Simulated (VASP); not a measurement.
Method: PBEsol GGA, VASP's PBE PAW potentials (set 64) (plane waves; VASP).

Input for VASP

File POSCAR:
```
Ta
1.6779340
 -1.0000000000   1.0000000000   1.0000000000
  1.0000000000  -1.0000000000   1.0000000000
  1.0000000000   1.0000000000  -1.0000000000
Ta
1
Cartesian
  0.0000000000   0.0000000000   0.0000000000
```

**INCAR**
```
SYSTEM=Ta
PREC=Accurate; ENCUT=300; LREAL=.False.
LASPH=.True.
EDIFF=1E-6; NELM=100; ALGO=Normal
LMAXMIX=6
ISMEAR=-1; SIGMA=0.136
GGA=PS
ISIF=2
LWAVE=.False.; LCHARG=.False.
```

KPOINTS:
```
K-points
0
Gamma
  18 18 18
```

POTCAR, in this order: Ta_pv (PBE.64 set). Program: vasp_std.

Output of the run:

**OSZICAR**
```
       N       E                     dE             d eps       ncg     rms          rms(c)
DAV:   1     0.270265513220E+02    0.27027E+02   -0.49958E+03  3550   0.764E+02
DAV:   2    -0.126151720956E+02   -0.39642E+02   -0.38968E+02  4309   0.188E+02
DAV:   3    -0.130945303796E+02   -0.47936E+00   -0.45511E+00  3987   0.211E+01
DAV:   4    -0.130980211332E+02   -0.34908E-02   -0.34756E-02  4062   0.148E+00
DAV:   5    -0.130980470823E+02   -0.25949E-04   -0.25947E-04  3914   0.971E-02    0.135E+01
DAV:   6    -0.126674585770E+02    0.43059E+00   -0.50051E-01  3649   0.815E+00    0.642E+00
DAV:   7    -0.125441869246E+02    0.12327E+00   -0.37476E-01  3701   0.664E+00    0.397E-01
DAV:   8    -0.125422035894E+02    0.19833E-02   -0.45878E-03  3737   0.889E-01    0.117E-01
DAV:   9    -0.125421560597E+02    0.47530E-04   -0.18216E-04  3726   0.153E-01    0.254E-02
DAV:  10    -0.125421538144E+02    0.22453E-05   -0.32884E-06  4044   0.232E-02    0.338E-03
DAV:  11    -0.125421539281E+02   -0.11368E-06   -0.13567E-07  1902   0.475E-03
   1 F= -.12542154E+02 E0= -.12500681E+02  d E =-.829468E-01
```

File OUTCAR:
```
------------------------ aborting loop because EDIFF is reached ----------------------------------------
  FORCE on cell =-STRESS in cart. coord.  units (eV):
  Direction    XX          YY          ZZ          XY          YZ          ZX
  --------------------------------------------------------------------------------------
  Total       -1.4633441     -1.4633441     -1.4633441      0.0000000      0.0000000      0.0000000
  in kB     -124.0716092   -124.0716092   -124.0716092      0.0000000      0.0000000      0.0000000
  external PRESSURE =    -124.0716092 kB  Pullay stress =       0.0000000 kB
  volume of cell :       18.90
      direct lattice vectors                 reciprocal lattice vectors
    -1.677934000  1.677934000  1.677934000     0.000000000  0.297985499  0.297985499
     1.677934000 -1.677934000  1.677934000     0.297985499  0.000000000  0.297985499
     1.677934000  1.677934000 -1.677934000     0.297985499  0.297985499  0.000000000
 POSITION                                       TOTAL-FORCE (eV/Angst)
 -----------------------------------------------------------------------------------
      0.00000      0.00000      0.00000        -0.000000      0.000000      0.000000
 -----------------------------------------------------------------------------------
    total drift:                               -0.000000      0.000000      0.000000
  FREE ENERGIE OF THE ION-ELECTRON SYSTEM (eV)
  ---------------------------------------------------
  free  energy   TOTEN  =       -12.5421539281 eV

  energy  without entropy=      -12.4592071287  energy(sigma->0) =      -12.50068053
```
(Selected blocks of OUTCAR.)

OUTCAR:
```
 val. band max:        4.9534644617   @ k =   0.3333   0.1111  -0.0000

 cond. band min:       4.9768619379   @ k =  -0.2778   0.3889   0.1111


 Fermi energy:         4.9701442814

 k-point     1 :       0.0000    0.0000    0.0000
  band No.  band energies     occupation
      1     -28.2736      2.00000
      2     -28.2736      2.00000
      3     -28.2736      2.00000
      4      -2.8012      2.00000
      5       5.6613      0.01233
      6       5.6613      0.01233
      7       5.6613      0.01233
      8       8.7622      0.00000
      9       8.7622      0.00000

 k-point     2 :       0.0556    0.0000    0.0000
  band No.  band energies     occupation
      1     -28.3061      2.00000
      2     -28.2837      2.00000
      3     -28.2738      2.00000
      4      -2.6703      2.00000
      5       5.5772      0.02278
      6       5.6384      0.01458
      7       5.7893      0.00483
      8       8.6259      0.00000
      9       8.7629      0.00000

 k-point     3 :       0.1111    0.0000    0.0000
  band No.  band energies     occupation
      1     -28.3995      2.00000
      2     -28.3130      2.00000
      3     -28.2741      2.00000
      4      -2.2903      2.00000
      5       5.3450      0.11948
      6       5.5393      0.02998
      7       6.1673      0.00030
      8       8.3372      0.00000
      9       8.7718      0.00000

 k-point     4 :       0.1667    0.0000    0.0000
  band No.  band energies     occupation
      1     -28.5402      2.00000
      2     -28.3576      2.00000
      3     -28.2747      2.00000
      4      -1.7004      2.00000
      5       5.0143      0.83895
      6       5.3145      0.14729
      7       6.7838      0.00000
      8       8.1318      0.00000
      9       8.8054      0.00000

 k-point     5 :       0.2222    0.0000    0.0000
  band No.  band energies     occupation
      1     -28.7082      2.00000
      2     -28.4118      2.00000
      3     -28.2752      2.00000
...
```

The large negative pressure shows that this bcc cell is stretched beyond its equilibrium volume under PBEsol. Unless said otherwise, spin-orbit coupling is left out, though it shifts the bands of the heavy elements here.

The structure is a computed database's bcc Ta entry with its cell scaled, so the lattice constant is not an equilibrium one. Ta is a metal here: the "val. band max" and "cond. band min" lines are only the mesh levels nearest the Fermi energy, not the edges of a gap. How it stands against other phases isn't given here. The cell was not relaxed at this level. The run is one of a series of settings (GGA = PS against the base run), some of them coarse on purpose.
